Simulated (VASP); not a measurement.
Level of theory: HSE06 screened hybrid, VASP's PBE PAW potentials (set 64) (plane waves; VASP 6.6.1).

A VASP calculation is set up with these files.

File KPOINTS:
```
Automatic mesh
0
Gamma
1 1 1
0 0 0
```

**POSCAR**
```
Si65
1.0
 10.9370747000   0.0000000000   0.0000000000
  0.0000000000  10.9370747000   0.0000000000
  0.0000000000   0.0000000000  10.9370747000
Si
65
Direct
  0.4995837551   0.9977826905   0.9989217152
  0.6319120183   0.1176215513   0.1184618473
  0.7522752738   0.2509233587   0.9980080029
  0.8753517157   0.3747284102   0.1260376367
  0.7505426165   0.9969789890   0.2507971975
  0.8732756902   0.1225470820   0.3766569246
  0.9987141290   0.9984243732   0.0010342539
  0.1216809143   0.1220148622   0.1281656597
  0.2455511774   0.2462324061   0.0012288588
  0.3750225774   0.3748679998   0.1213287138
  0.5002062173   0.5002818229   0.9992900468
  0.6215248154   0.6217812177   0.1285965947
  0.7472049222   0.7476489011   0.0029369828
  0.8738328016   0.8730710081   0.1254489820
  0.2476742168   0.9973644896   0.2514956760
  0.3750922700   0.1206560797   0.3747187822
  0.5044725787   0.2368280449   0.2465745942
  0.6288066136   0.3749383617   0.3752263242
  0.7505647911   0.5001449051   0.2498806130
  0.8756610702   0.6241918076   0.3752132004
  0.4983662845   0.9973150262   0.5021957405
  0.6217415601   0.1220868349   0.6282155920
  0.7487606655   0.2463406319   0.5044953063
  0.8733096292   0.3735391344   0.6278084458
  0.7492770922   0.9984773606   0.7512509728
  0.8762343465   0.1243388334   0.8739654059
  0.9988130466   0.4994977662   0.0000188107
  0.1197748402   0.6309073197   0.1188159584
  0.2510557038   0.7524404405   0.9979426812
  0.3747599731   0.8757246300   0.1258396996
  0.9968009411   0.2475593313   0.2517998424
  0.1182866852   0.3738383630   0.3766136554
  0.2330141277   0.5013024022   0.2470814009
  0.3749066689   0.6290307452   0.3751425115
  0.5001514180   0.7516547862   0.2499334342
  0.6239654877   0.8750435956   0.3758465499
  0.0009281195   0.0008975014   0.5014365511
  0.1279587827   0.1277537220   0.6221263738
  0.2551830611   0.2555383454   0.4952127092
  0.3745646644   0.3749827483   0.6309448415
  0.5045441431   0.5022662039   0.5155290520
  0.6320564362   0.6311062132   0.6315916064
  0.7524182517   0.7523046940   0.4992775095
  0.8762683912   0.8757004667   0.6258927905
  0.2479994445   0.0005643431   0.7490971870
  0.3730430078   0.1228393526   0.8761913542
  0.4984128659   0.2480425389   0.7531808155
  0.6240008214   0.3745682281   0.8753532288
  0.7502338856   0.4992304813   0.7526598202
  0.8734353240   0.6244690172   0.8771798116
  0.9992798625   0.7506252271   0.2505074885
  0.1229113872   0.8739024959   0.3766597018
  0.9966428710   0.4986065531   0.5029952257
  0.1219300375   0.6218974906   0.6282082491
  0.2454345670   0.7491456748   0.5041426579
  0.3732939518   0.8739371141   0.6269189254
  0.0012658268   0.2491120771   0.7489741265
  0.1226801370   0.3735690335   0.8766661270
  0.2473007327   0.4987499135   0.7534116798
  0.3749623991   0.6244629604   0.8744995873
  0.4997603552   0.7511586426   0.7514024551
  0.6250146243   0.8734079281   0.8765102526
  0.9987008491   0.7489576330   0.7517582703
  0.1240377077   0.8756095915   0.8744864407
  0.4204298571   0.4232352459   0.3287305470
```

INCAR:
```
SYSTEM = Si65
PREC = Normal
ENCUT = 400
EDIFF = 1E-5
NELM = 50
ALGO = Normal
LREAL = Auto
LASPH = .TRUE.
ISMEAR = 0
SIGMA = 0.05
GGA = PE
LWAVE = .FALSE.
LCHARG = .FALSE.
NELMIN = 4
ISYM = 0
NELECT = 261.0
ISPIN = 2
NUPDOWN = 1
MAGMOM = 65*0.0154
LORBIT = 10
HFSCREEN = 0.2
AEXX = 0.25
LHFCALC = .TRUE.
PRECFOCK = Fast
ISIF = 0
```

POTCAR, in this order: Si (PBE.64 set). Program: vasp_gam. Read from the step before: WAVECAR.

The resulting files:

### OSZICAR
```
       N       E                     dE             d eps       ncg     rms          rms(c)
DAV:   1    -0.393575324925E+03   -0.39358E+03   -0.12688E+01   656   0.806E+00    0.196E+01
DAV:   2    -0.393683928281E+03   -0.10860E+00   -0.32467E-01   712   0.121E+00    0.127E+01
DAV:   3    -0.393671482310E+03    0.12446E-01   -0.15865E-02   736   0.228E-01    0.758E+00
DAV:   4    -0.393665234507E+03    0.62478E-02   -0.26212E-03   720   0.101E-01    0.439E+00
DAV:   5    -0.393663009991E+03    0.22245E-02   -0.78738E-04   704   0.558E-02    0.251E+00
DAV:   6    -0.393662262551E+03    0.74744E-03   -0.25602E-04   728   0.319E-02    0.143E+00
DAV:   7    -0.393662014401E+03    0.24815E-03   -0.91365E-05   696   0.190E-02    0.816E-01
DAV:   8    -0.393661938961E+03    0.75440E-04   -0.30296E-05   472   0.113E-02    0.470E-01
DAV:   9    -0.393661919098E+03    0.19863E-04   -0.14448E-05   408   0.806E-03    0.266E-01
DAV:  10    -0.393661915573E+03    0.35253E-05   -0.52740E-06   392   0.494E-03
   1 F= -.39366192E+03 E0= -.39366191E+03  d E =-.301478E-05  mag=     1.0000
```

OUTCAR:
```
------------------------ aborting loop because EDIFF is reached ----------------------------------------
  volume of cell :     1308.29
      direct lattice vectors                 reciprocal lattice vectors
    10.937074700  0.000000000  0.000000000     0.091432127  0.000000000  0.000000000
     0.000000000 10.937074700  0.000000000     0.000000000  0.091432127  0.000000000
     0.000000000  0.000000000 10.937074700     0.000000000  0.000000000  0.091432127
 POSITION                                       TOTAL-FORCE (eV/Angst)
 -----------------------------------------------------------------------------------
      5.46398     10.91282     10.92528         0.034804     -0.023869      0.033476
      6.91127      1.28644      1.29563        -0.024831      0.006686      0.063078
      8.22769      2.74437     10.91529        -0.035284      0.000112      0.022022
      9.57379      4.09843      1.37848         0.010926      0.025707      0.001541
      8.20874     10.90403      2.74299        -0.042309     -0.014675     -0.050079
      9.55108      1.34031      4.11952         0.009352      0.000126      0.019281
     10.92301     10.91984      0.01131         0.006126     -0.009497     -0.014439
      1.33083      1.33449      1.40176         0.029027      0.024613     -0.006634
      2.68561      2.69306      0.01344        -0.032691      0.015734     -0.007867
      4.10165      4.09996      1.32698         0.010703      0.026237      0.012042
      5.47079      5.47162     10.92931         0.028424     -0.050853      0.021145
      6.79766      6.80047      1.40647         0.016094     -0.016122      0.002590
      8.17224      8.17709      0.03212        -0.034938      0.039588     -0.004880
      9.55717      9.54884      1.37204        -0.035239      0.001797      0.010830
      2.70883     10.90825      2.75063        -0.011009     -0.026897     -0.021104
      4.10241      1.31962      4.09833         0.008162     -0.009860      0.014378
      5.51745      2.59021      2.69680         0.021049      0.061714      0.002347
      6.87730      4.10073      4.10388         0.010350      0.034475     -0.015554
      8.20898      5.47012      2.73296        -0.050079     -0.048316     -0.005388
      9.57717      6.82683      4.10373         0.014937      0.008432     -0.011132
      5.45067     10.90771      5.49255         0.010507     -0.017122     -0.014174
      6.80003      1.33527      6.87084         0.041772      0.015365     -0.004737
      8.18925      2.69425      5.51770         0.006625     -0.012856      0.014183
      9.55145      4.08543      6.86639        -0.004002      0.022233     -0.011139
      8.19490     10.92042      8.21649        -0.007239      0.000262     -0.008350
      9.58344      1.35990      9.55862         0.006662     -0.005128     -0.005307
     10.92409      5.46304      0.00021         0.027277     -0.000466      0.014258
      1.30999      6.90028      1.29950         0.034811     -0.081658      0.031565
      2.74581      8.22950     10.91457        -0.034171      0.026290      0.009677
      4.09878      9.57787      1.37632        -0.026054     -0.012520     -0.007606
     10.90209      2.70757      2.75395         0.027040      0.037950     -0.000921
      1.29371      4.08870      4.11905         0.025342      0.029380     -0.055009
      2.54849      5.48278      2.70235        -0.128546     -0.022128     -0.045450
      4.10038      6.87976      4.10296         0.023938     -0.053044     -0.006525
      5.47019      8.22090      2.73354         0.012113      0.018389      0.011116
      6.82436      9.57042      4.11066         0.021538     -0.015061      0.000923
      0.01015      0.00982      5.48425         0.014759     -0.024517      0.007782
      1.39949      1.39725      6.80424        -0.007760      0.011234      0.004207
      2.79096      2.79484      5.41618        -0.048430     -0.014023      0.030754
      4.09664      4.10121      6.90069         0.026685      0.019579     -0.013284
      5.51824      5.49332      5.63838         0.039952     -0.047655      0.048084
      6.91285      6.90246      6.90776        -0.011602     -0.082139     -0.022336
      8.22925      8.22801      5.46064        -0.031580      0.014296      0.028492
      9.58381      9.57760      6.84544        -0.008260     -0.001966      0.005640
      2.71239      0.00617      8.19293         0.004882     -0.019842      0.004476
      4.08000      1.34350      9.58297        -0.008574     -0.018253     -0.005981
      5.45118      2.71286      8.23759         0.004181      0.031799     -0.008499
      6.82474      4.09668      9.57380         0.008958      0.013651     -0.008366
      8.20536      5.46012      8.23190        -0.030355      0.030021     -0.026811
      9.55283      6.82986      9.59378        -0.002466     -0.042852     -0.012781
     10.92920      8.20964      2.73982         0.011631      0.012099     -0.007121
      1.34429      9.55794      4.11956         0.020916     -0.032421      0.000083
     10.90036      5.45330      5.50130         0.029418     -0.012951      0.005081
      1.33356      6.80174      6.87076        -0.001461     -0.004236      0.002058
      2.68434      8.19346      5.51385         0.001552      0.027569      0.000098
      4.08274      9.55832      6.85666        -0.021131     -0.032397      0.003668
      0.01384      2.72456      8.19159        -0.000830     -0.016355      0.021337
      1.34176      4.08575      9.58816         0.017400      0.011235      0.026202
      2.70475      5.45487      8.24012        -0.002676      0.004587     -0.023176
      4.10099      6.82980      9.56447        -0.019882     -0.002273     -0.013215
      5.46592      8.21548      8.21814         0.019559     -0.001484      0.000249
      6.83583      9.55253      9.58646         0.024260     -0.014974      0.029566
     10.92287      8.19141      8.22204        -0.004861      0.021270      0.003293
      1.35661      9.57661      9.56432         0.018316     -0.011465     -0.001110
      4.59827      4.62896      3.59535        -0.013791      0.207447     -0.066546
 -----------------------------------------------------------------------------------
    total drift:                               -0.012777      0.000611     -0.002443
  FREE ENERGIE OF THE ION-ELECTRON SYSTEM (eV)
  ---------------------------------------------------
  free  energy   TOTEN  =      -393.6619155729 eV

  energy  without entropy=     -393.6619125581  energy(sigma->0) =     -393.66191407

  exchange ACFDT corr.  =         0.00000000  see jH, gK, PRB 81, 115126

 total charge

# of ion       s       p       d       tot
------------------------------------------
    1        0.750   0.971   0.000   1.721
    2        0.762   0.962   0.000   1.724
    3        0.750   0.965   0.000   1.715
    4        0.752   0.964   0.000   1.716
    5        0.749   0.971   0.000   1.720
    6        0.755   0.964   0.000   1.718
    7        0.748   0.966   0.000   1.714
    8        0.748   0.968   0.000   1.716
    9        0.764   0.949   0.000   1.713
   10        0.761   0.924   0.000   1.685
   11        0.750   0.968   0.000   1.719
   12        0.750   0.964   0.000   1.714
   13        0.753   0.961   0.000   1.715
   14        0.751   0.968   0.000   1.719
   15        0.749   0.968   0.000   1.717
   16        0.757   0.956   0.000   1.713
   17        0.775   0.916   0.000   1.690
   18        0.757   0.928   0.000   1.685
   19        0.750   0.968   0.000   1.718
   20        0.754   0.962   0.000   1.716
   21        0.749   0.968   0.000   1.718
   22        0.748   0.967   0.000   1.715
   23        0.764   0.950   0.000   1.714
...
```
(Selected blocks of OUTCAR.)

This is a single-point run: the atoms were not relaxed at this level, and forces of up to 0.22 eV/Å remain. The cell is charged, with a uniform compensating background. The supercell is sampled at Γ alone, which is coarse: total energies, pressure and levels can be off, energies of defects by several tenths of an eV.

The cell is a supercell with a defect, built from Si (diamond): Si_i, charge -1. No atom carries a moment above 0.03 μB, though the cell's total is 1 μB: the extra electron is spread over the cell, as in a conduction-band state, and not bound at the interstitial. So this isn't a localised charge state of the defect. The cell's shape comes from a PBE relaxation.
